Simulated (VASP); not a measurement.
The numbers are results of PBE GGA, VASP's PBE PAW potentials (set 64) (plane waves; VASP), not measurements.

Input for VASP

KPOINTS:
```
Automatic mesh
0
Gamma
7 7 1
```

**POSCAR**
```
CdI2
1.0
  4.2506750000   0.0000000000   0.0000000000
 -2.1253370000   3.6811920000   0.0000000000
  0.0000000000   0.0000000000  15.4442950000
Cd I
1 2
Cartesian
  0.0000000000   0.0000000000   7.7221938329
 -0.0000017920   2.4541292271   9.4442945026
  2.1253397920   1.2270627729   6.0000004974
```

### INCAR
```
ALGO = Normal
DIPOL = 0.5 0.5 0.5
EDIFF = 1E-6
ENCUT = 300
GGA = PE
IDIPOL = 3
ISIF = 2
ISMEAR = 0
LASPH = T
LCHARG = F
LDIPOL = T
LMAXMIX = 4
LREAL = F
LWAVE = F
NELM = 100
PREC = Accurate
SIGMA = 0.2
SYSTEM = CdI2
```

POTCAR, in this order: Cd I (PBE.64 set). Program: vasp_std.

The resulting files:

**OSZICAR**
```
       N       E                     dE             d eps       ncg     rms          rms(c)
DAV:   1     0.163946577169E+03    0.16395E+03   -0.73282E+03   272   0.753E+02
DAV:   2     0.623531638395E+01   -0.15771E+03   -0.15483E+03   377   0.205E+02
DAV:   3    -0.555164853087E+01   -0.11787E+02   -0.11765E+02   293   0.685E+01
DAV:   4    -0.586403404992E+01   -0.31239E+00   -0.31235E+00   448   0.105E+01
DAV:   5    -0.586531608853E+01   -0.12820E-02   -0.12820E-02   358   0.674E-01    0.666E+00
DAV:   6    -0.554928137144E+01    0.31603E+00   -0.72730E-01   305   0.830E+00    0.555E+00
DAV:   7    -0.552710143449E+01    0.22180E-01   -0.34581E-01   341   0.375E+00    0.122E+00
DAV:   8    -0.552029907115E+01    0.68024E-02   -0.60290E-02   308   0.250E+00    0.534E-01
DAV:   9    -0.552022699538E+01    0.72076E-04   -0.28848E-03   356   0.406E-01    0.249E-01
DAV:  10    -0.552034984748E+01   -0.12285E-03   -0.36433E-04   316   0.152E-01    0.765E-02
DAV:  11    -0.552040216194E+01   -0.52314E-04   -0.54916E-05   331   0.566E-02    0.225E-02
DAV:  12    -0.552046213453E+01   -0.59973E-04   -0.21455E-05   321   0.287E-02    0.147E-02
DAV:  13    -0.552048336381E+01   -0.21229E-04   -0.26017E-06   309   0.832E-03    0.440E-03
DAV:  14    -0.552050930667E+01   -0.25943E-04   -0.55352E-06   304   0.876E-03    0.366E-03
DAV:  15    -0.552051703799E+01   -0.77313E-05   -0.11911E-06   283   0.409E-03    0.152E-03
DAV:  16    -0.552052136792E+01   -0.43299E-05   -0.89244E-07   258   0.397E-03    0.144E-03
DAV:  17    -0.552052297630E+01   -0.16084E-05   -0.14489E-07   283   0.168E-03    0.623E-04
DAV:  18    -0.552052410412E+01   -0.11278E-05   -0.10572E-07   252   0.141E-03    0.565E-04
DAV:  19    -0.552052448200E+01   -0.37788E-06   -0.22270E-08   269   0.597E-04
   1 F= -.55205245E+01 E0= -.55205245E+01  d E =-.635922E-11
```

OUTCAR:
```
------------------------ aborting loop because EDIFF is reached ----------------------------------------
  FORCE on cell =-STRESS in cart. coord.  units (eV):
  Direction    XX          YY          ZZ          XY          YZ          ZX
  --------------------------------------------------------------------------------------
  Total        0.9559522      0.9559519      0.5696897      0.0000001      0.0000000      0.0000000
  in kB        6.3377090      6.3377072      3.7768917      0.0000009      0.0000000      0.0000000
  external PRESSURE =       5.4841026 kB  Pullay stress =       0.0000000 kB
  volume of cell :      241.67
      direct lattice vectors                 reciprocal lattice vectors
     4.250675000  0.000000000  0.000000000     0.235256753  0.135825538  0.000000000
    -2.125337000  3.681192000  0.000000000     0.000000000  0.271651139  0.000000000
     0.000000000  0.000000000 15.444295000     0.000000000  0.000000000  0.064748828
  FREE ENERGIE OF THE ION-ELECTRON SYSTEM (eV)
  ---------------------------------------------------
  free  energy   TOTEN  =        -5.5205244820 eV

  energy  without entropy=       -5.5205244820  energy(sigma->0) =       -5.52052448
```
(Selected blocks of OUTCAR.)

At this cut-off the stress carries a Pulay error, which pulls relaxed volumes low. The cell holds a wide vacuum, so values per volume refer to the whole cell.

The cell is a sheet with vacuum, built from a database entry that may be metastable or hypothetical.
